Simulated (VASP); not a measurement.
Input:

```yaml
crystal:
  lattice:
    - [2.87897, 0.00000, 0.00000]
    - [0.00000, 2.87897, 0.00000]
    - [0.00000, 0.00000, 2.87897]
  atoms:
    - { symbol: Ga, position: [0.50000, 0.50000, 0.50868] }
    - { symbol: Co, position: [0.00000, 0.00000, 0.00000] }
```

Computed with PBE GGA, VASP's PBE PAW potentials (set 64) (plane waves; VASP). Numerical set-up: 480 eV cut-off, 12×12×12 Γ-centred mesh, first-order Methfessel-Paxton smearing of 0.10 eV, potentials Ga_d Co.

Question: Give the force on each atom (eV/Å).

Answer: 
```json
[
 {"atom": "Ga1", "Fx": "0.000", "Fy": "0.000", "Fz": "-0.156"},
 {"atom": "Co2", "Fx": "0.000", "Fy": "0.000", "Fz": "0.156"}
]
```

Question: Give the stress tensor in GPa (positive for a compressed cell).

Answer: 
```
0.67  0.00  0.00
0.00  0.67  0.00
0.00  0.00  0.63
```
The pressure is its mean diagonal, 0.66 GPa.

The compound is CoGa in the CsCl type structure. This cell was strained or had an atom moved on purpose. The run is not spin-polarised, so no magnetic state was tried.
